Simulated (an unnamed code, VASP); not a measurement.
# C ((8,8) graphene nanotube bundle) in two plane-wave programs

One calculation is typed for both programs; each brings its own data sets. How far apart do they land? The cell is taken from a series of runs on this material, whose earlier steps may have relaxed, scaled, displaced or heated it; both programs get it as it stands.

Method: plane waves, with VASP 6.6.1 beside it; PBE with D3(BJ), in the unnamed code.

## Step 1: The starting structure

The cell holds 192 atoms: 192 C. Its edges and angles: a = 14.150 Å, b = 14.150 Å, c = 14.760 Å, α = 90.0°, β = 90.0°, γ = 120.0°. It derives from C (graphene). As first built, before any earlier steps moved the atoms or strained the cell (in the runner's words): graphene sheet (a = 2.46 A) rolled into an (8,8) tube of diameter 10.85 A, 6 periods, hexagonal bundle with 3.3 A between walls; every coordinate displaced by a Gaussian of 0.05 A. The structure's axis is c.

## Step 2: VASP: single point, PBE with D3(BJ)

A single point takes one fixed geometry, so differences don't come from the geometry; what else differs is listed under the comparison.

Lines of VASP's logs that name or quote its potential files are left out.

The input, INCAR:

```
SYSTEM = C
PREC = Accurate
ENCUT = 600
EDIFF = 1E-06
NELM = 120
ISMEAR = -1
SIGMA = 0.025
LREAL = Auto
ALGO = Normal
GGA = PE
IVDW = 12
NBANDS = 518
LORBIT = 11
LWAVE = .FALSE.
LCHARG = .FALSE.
ISIF = 2
LASPH = .TRUE.
GGA_COMPAT = .FALSE.
EFERMI = MIDGAP
```

The input, POSCAR:

```
C
1.0
   14.1501500000      0.0000000000      0.0000000000
   -7.0750800000     12.2543900000      0.0000000000
    0.0000000000      0.0000000000     14.7600000000
C
192
Direct
    0.4117000000      0.0588100000      0.0837400000
    0.4309400000      0.1163600000      0.0004000000
    0.4463100000      0.2235300000      0.0003700000
    0.4421100000      0.2721100000      0.0836900000
    0.4111600000      0.3533700000      0.0837100000
    0.3853000000      0.3859500000      0.0003800000
    0.3158200000      0.4315700000      0.0003500000
    0.2720900000      0.4435800000      0.0836700000
    0.1716300000      0.4436200000      0.0837000000
    0.1158600000      0.4315300000      0.1670300000
    0.0007700000      0.3858700000      0.0003400000
    0.9423000000      0.3531800000      0.0836800000
    0.8301800000      0.2716000000      0.0837200000
    0.7775700000      0.2229100000      0.1670500000
    0.6858400000      0.1157700000      0.0003500000
    0.6474200000      0.0581800000      0.0837000000
    0.5894900000      0.9423800000      0.0836700000
    0.5703300000      0.8848100000      0.0003500000
    0.5549400000      0.7776500000      0.0003500000
    0.5589300000      0.7289900000      0.0836800000
    0.5897500000      0.6476300000      0.0836800000
    0.6156600000      0.6150700000      0.0003700000
    0.6851700000      0.5695200000      0.1670800000
    0.7288800000      0.5574800000      0.0837400000
    0.8294000000      0.5575700000      0.0837200000
    0.8851400000      0.5696400000      0.0003900000
    0.0003100000      0.6155200000      0.1670700000
    0.0587400000      0.6481900000      0.0837300000
    0.1708900000      0.7296900000      0.0837300000
    0.2235200000      0.7783600000      0.0004100000
[... 156 atom lines left out ...]
    0.0002600000      0.6155000000      0.0004100000
    0.0587200000      0.6482200000      0.9170800000
    0.1708100000      0.7297000000      0.9170700000
    0.2235500000      0.7783000000      0.8337500000
    0.3153700000      0.8854800000      0.0004000000
    0.3538000000      0.9430300000      0.9170600000
```

The input, KPOINTS:

```
Automatic mesh
0
Gamma
1 1 1
0 0 0
```

The projector-augmented-wave data sets are C (PBE family, release 64).

Launch:

```bash
$ export OMP_NUM_THREADS=3
$ mpirun -np 1 vasp_gam
```

Numbers of over 12 decimals in the logs are rounded to 6 here.

The log of the run:

```text
[banner, memory and clock lines left out]
running    1 mpi-ranks, on    1 nodes
[...]
Offloading initialized ...    1 GPUs detected
[...]
LDA part: xc-table for (Slater+PW92), standard interpolation
 POSCAR, INCAR and KPOINTS ok, starting setup
[...]
entering main loop
       N       E                     dE             d eps       ncg     rms          rms(c)
DAV:   1     0.781562587792E+04    0.78156E+04   -0.43974E+05  1044   0.157E+03
DAV:   2    -0.844723437486E+03   -0.86603E+04   -0.81912E+04  1568   0.353E+02
DAV:   3    -0.184061975013E+04   -0.99590E+03   -0.98201E+03  1248   0.125E+02
DAV:   4    -0.187539861143E+04   -0.34779E+02   -0.34662E+02  1288   0.248E+01
[...]
DAV:  18    -0.175695816502E+04   -0.19957E-04   -0.69868E-07   776   0.106E-03    0.105E-03
DAV:  19    -0.175695816680E+04   -0.17737E-05   -0.93929E-08   760   0.421E-04    0.219E-04
DAV:  20    -0.175695816768E+04   -0.88535E-06   -0.44070E-08   712   0.259E-04
   1 F= -.17793212E+04 E0= -.17793200E+04  d E =-.224503E-02
```

From OUTCAR (step 2):

```text
  FREE ENERGIE OF THE ION-ELECTRON SYSTEM (eV)
  ---------------------------------------------------
  free  energy   TOTEN  =     -1779.3211559506 eV

  energy  without entropy=    -1779.3189109247  energy(sigma->0) =    -1779.32003344
```

The run ends at a pressure of 0.70 GPa, with forces up to 0.032 eV/Å.

## Step 3: unnamed code: single point, PBE with D3(BJ)

The unnamed code runs on its default PAW (the set named soft_2) files.

The same cell, functional, mesh and smearing now go to the unnamed code, which takes its cutoff from its data sets.

The input, input.yaml:

```yaml
crystal:
  lattice:
    - [14.15015, 0.0, 0.0]
    - [-7.07508, 12.25439, 0.0]
    - [0.0, 0.0, 14.76]
  atoms:
    - { symbol: C, position: [0.4117, 0.05881, 0.08374] }
    - { symbol: C, position: [0.43094, 0.11636, 0.0004] }
    - { symbol: C, position: [0.44631, 0.22353, 0.00037] }
    - { symbol: C, position: [0.44211, 0.27211, 0.08369] }
    - { symbol: C, position: [0.41116, 0.35337, 0.08371] }
    - { symbol: C, position: [0.3853, 0.38595, 0.00038] }
    - { symbol: C, position: [0.31582, 0.43157, 0.00035] }
    - { symbol: C, position: [0.27209, 0.44358, 0.08367] }
    - { symbol: C, position: [0.17163, 0.44362, 0.0837] }
    - { symbol: C, position: [0.11586, 0.43153, 0.16703] }
    - { symbol: C, position: [0.00077, 0.38587, 0.00034] }
    - { symbol: C, position: [0.9423, 0.35318, 0.08368] }
    - { symbol: C, position: [0.83018, 0.2716, 0.08372] }
    - { symbol: C, position: [0.77757, 0.22291, 0.16705] }
    - { symbol: C, position: [0.68584, 0.11577, 0.00035] }
    - { symbol: C, position: [0.64742, 0.05818, 0.0837] }
    - { symbol: C, position: [0.58949, 0.94238, 0.08367] }
    - { symbol: C, position: [0.57033, 0.88481, 0.00035] }
    - { symbol: C, position: [0.55494, 0.77765, 0.00035] }
    - { symbol: C, position: [0.55893, 0.72899, 0.08368] }
    - { symbol: C, position: [0.58975, 0.64763, 0.08368] }
    - { symbol: C, position: [0.61566, 0.61507, 0.00037] }
    - { symbol: C, position: [0.68517, 0.56952, 0.16708] }
    - { symbol: C, position: [0.72888, 0.55748, 0.08374] }
    - { symbol: C, position: [0.8294, 0.55757, 0.08372] }
    - { symbol: C, position: [0.88514, 0.56964, 0.00039] }
    - { symbol: C, position: [0.00031, 0.61552, 0.16707] }
    - { symbol: C, position: [0.05874, 0.64819, 0.08373] }
    - { symbol: C, position: [0.17089, 0.72969, 0.08373] }
    - { symbol: C, position: [0.22352, 0.77836, 0.00041] }
[... 156 atom lines left out ...]
    - { symbol: C, position: [0.00026, 0.6155, 0.00041] }
    - { symbol: C, position: [0.05872, 0.64822, 0.91708] }
    - { symbol: C, position: [0.17081, 0.7297, 0.91707] }
    - { symbol: C, position: [0.22355, 0.7783, 0.83375] }
    - { symbol: C, position: [0.31537, 0.88548, 0.0004] }
    - { symbol: C, position: [0.3538, 0.94303, 0.91706] }
kpoints:
  mp_grid: { grid: [1, 1, 1] }
hamiltonian:
  xc: pbe
  dispersion: d3bj
scf:
  occupations: { method: fermi_dirac, width: 0.025 }
output:
  forces: true
  stress: true
  populations: true
  dos:
    method: { smearing: { sigma: 0.1 } }
    de: 0.1
    projected: { site_lists: { C: [C] } }
  eigenvalues: true
  write_density: true
  write_potential: true
  volumetric_format: npy
```

Launch:

```bash
$ dft run input.yaml --threads 4 --pin off --max-ram 8192MiB --backend cpu --events-out ev --progress --plain --runs-dir out
```

The log of the run:

```text
Engine: dft, aarch64-unknown-linux-gnu
Pseudopotentials: kind: paw
Pseudopotential: C, paw, valence charge 4, recommended cutoff 420 eV (normal), C.paw
Functional definition: PBE
  parameter kappa = 0.804
  parameter beta = 0.066725
  exchange = pbe_x(kappa = kappa, mu = beta*pi^2/3)
  correlation = pbe_c(beta = beta)
Crystal: 192 atoms, lattice volume = 2559.406 Å³
Basis set: ecut = 420 eV, 49963 PW (Γ), exchange–correlation on 192×192×200 points (8 copies of the dense FFT grid, shifted against one another)
Bands: 576, of which v1, the nominal top of the filled ones, is band 384 counted from 1 (383 counted from 0)
Symmetry: 1 space group operations
Space group: P1 (ITA 1), of the structure as read, at distance tolerance 1.4e-4 Å
k-points: 1
Non-local potential: C, projectors of the file, l = 0: 2, l = 1: 2, l = 2: 1
PAW form: soft (Blöchl's): semilocal exchange-correlation on the pseudo side does not see the compensation charge
PAW one-centre angular grid: C, 110 points (default); XC on 64 Gauss nodes
Initial density: superposition of atomic densities (neutral atoms: chi_scale 0, normalization atom), corrected by the library's trained network
Initial wavefunctions: pseudopotential atomic-orbital guess
Functional: x = pbe(κ = 0.804, μ = 0.219515), c = pbe(β = 0.066725)
SCF iter   1: F=—  HF=-48188.614575 eV  |F-HF|=—  |Δ(HF+E_count)|=         —  Δρ=3.83e-3  dr2=8.29e-1  ethr=1.77e-3  ⟨swp⟩=7.0  Hψ=2660  notcnv=0  defer=136
preconditioner: auto → Resta (q_TF=auto, 2.232 Å⁻¹)  ε∞=2.8  [insulator: Δε(μ)=0.326 eV  Ē_g=15.183 eV  σ=0.025 eV  W_gap=1.00  n_scr=466 (ndim 8)  ℏωp=20.3 eV  f_vac=0.332  D(μ)=0.47/eV (n_scr^D=0)  ε∞_Penn≈2.8  vacuum switching on, ρ_ref=1.7e-2 e/Å³]
SCF iter   2: F=—  HF=-48188.522188 eV  |F-HF|=—  |Δ(HF+E_count)|=   9.24e-2  Δρ=1.81e-3  dr2=1.07e-1  ethr=1.08e-4  ⟨swp⟩=2.0  Hψ=888  notcnv=0  defer=186
SCF iter   3: F=—  HF=-48188.535217 eV  |F-HF|=—  |Δ(HF+E_count)|=   1.30e-2  Δρ=7.74e-4  dr2=5.43e-2  ethr=1.40e-5  ⟨swp⟩=2.0  Hψ=690  notcnv=0  defer=186
SCF iter   4: F=—  HF=-48188.536026 eV  |F-HF|=—  |Δ(HF+E_count)|=   8.09e-4  Δρ=4.23e-4  dr2=1.57e-2  ethr=7.07e-6  ⟨swp⟩=2.0  Hψ=608  notcnv=0  defer=186
SCF iter   5: F=—  HF=-48188.537477 eV  |F-HF|=—  |Δ(HF+E_count)|=   1.45e-3  Δρ=1.77e-4  dr2=9.73e-4  ethr=2.05e-6  ⟨swp⟩=2.0  Hψ=620  notcnv=0  defer=186
SCF iter   6: F=—  HF=-48188.538623 eV  |F-HF|=—  |Δ(HF+E_count)|=   1.15e-3  Δρ=5.42e-5  dr2=1.01e-4  ethr=1.27e-7  ⟨swp⟩=2.0  Hψ=749  notcnv=0  defer=186
SCF iter   7: F=—  HF=-48188.538702 eV  |F-HF|=—  |Δ(HF+E_count)|=   7.88e-5  Δρ=1.68e-5  dr2=1.57e-5  ethr=1.32e-8  ⟨swp⟩=2.0  Hψ=774  notcnv=0  defer=186
SCF iter   8: F=—  HF=-48188.539617 eV  |F-HF|=—  |Δ(HF+E_count)|=   9.15e-4  Δρ=5.54e-6  dr2=9.24e-7  ethr=2.05e-9  ⟨swp⟩=2.0  Hψ=729  notcnv=0  defer=186
SCF iter   9: F=—  HF=-48188.539618 eV  |F-HF|=—  |Δ(HF+E_count)|=   1.86e-6  Δρ=2.73e-6  dr2=8.95e-7  ethr=1.20e-10  ⟨swp⟩=3.0  Hψ=682  notcnv=0  defer=186
SCF iter  10: F=-48188.539618 eV  HF=-48188.539618 eV  |F-HF|=1.49e-8  |Δ(HF+E_count)|=   3.56e-8  Δρ=1.15e-6  dr2=2.70e-8  ethr=1.30e-11  ⟨swp⟩=32.0  Hψ=7700  notcnv=0
SCF 1 converged in 10 iterations: F = -48188.539618 eV  dr2 = 2.70e-8
  greatest PAW one-centre occupation: 0.673 electrons in one spin orbital (limit 2), on the C atom at site 112 (counted from 0), in its partial waves of l = 0
[...]
--- Löwdin populations: 192 sites ---
  site symbol       q [e]
     0      C      3.9618
     1      C      3.9602
     2      C      3.9592
     3      C      3.9586
     4      C      3.9630
     5      C      3.9616
     6      C      3.9599
     7      C      3.9579
     8      C      3.9579
     9      C      3.9599
    10      C      3.9615
    11      C      3.9630
    12      C      3.9586
    13      C      3.9593
    14      C      3.9602
    15      C      3.9619
    16      C      3.9619
    17      C      3.9603
    18      C      3.9592
    19      C      3.9586
    20      C      3.9630
    21      C      3.9615
    22      C      3.9599
    23      C      3.9579
[...]
184      C      3.9579
   185      C      3.9599
   186      C      3.9615
   187      C      3.9630
   188      C      3.9587
   189      C      3.9593
   190      C      3.9603
   191      C      3.9618
  spilling = 0.009927 (of n_electrons = 768.000000)
```

Elapsed: 74 s, on 4 threads of Arm Neoverse V2, shared host; peak memory 3.7 GiB.

## Step 4: Comparison

Known differences besides the potentials themselves: the cutoff is 420 eV in the unnamed code and 600 eV in VASP (PREC = Accurate, projectors in real space). Total energies have different zeros and are not compared.

Both answers:

```tsv
quantity	unnamed code	VASP	difference
pressure (GPa)	0.69	0.70	0.00
gap on the k mesh (eV)	0.325	0.325	0.000
```

The largest component of a force difference here is 9 meV/Å. A gap on the mesh is an upper bound, since the band edges may lie between its points. Where the cell holds vacuum, a pressure given here is an average over it and none of the material.

## Step 5: Outcome

| Item | Value |
| --- | --- |
| difference in gap on the k mesh (single point, PBE with D3(BJ)) | -2.6e-4 eV |

In words: The difference in gap on the k mesh is -2.6e-4 eV (single point, PBE with D3(BJ)), within the 0.08 eV picked in this series as the mark of a large difference. How closely two codes agree says nothing of how well the functional describes the real material.

[Lines on the potential files, build, host, timing and source positions are cut from VASP's logs without a mark.]

[Logs are printed without paths, hosts, clocks, repeated set-up lines and the standing remarks that a program may print on its own settings, such as how far it seeks lower states.]

[Hosts, paths, dates, database ids (printed as entryN), source tags and the programs' standing remarks are cut or masked in the printed files.]

[VASP runs that did not converge can be left out without a line of their own.]
